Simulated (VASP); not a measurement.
All values below come from LDA (Ceperley-Alder, Perdew-Zunger), VASP's LDA PAW potentials (set 64) (plane waves; VASP 6.6.1).

Gaps are without spin-orbit coupling.

```yaml
volume_per_atom: 8.74 Å³/atom
band gap (over mesh and band path): 3.21 eV
smallest direct gap (over mesh and band path): 4.41 eV
```

Which relaxed crystal gives these values?
A. In2SrTe4, I4/m (87)
B. Si, Fd-3m (227)
C. Na2Te, Fm-3m (225)
D. BN, Fmm2 (42)

D, BN, Fmm2 (42). This is a hypothetical stacking of flat BN layers, relaxed with its symmetry held, and not the stable stacking of hexagonal BN.
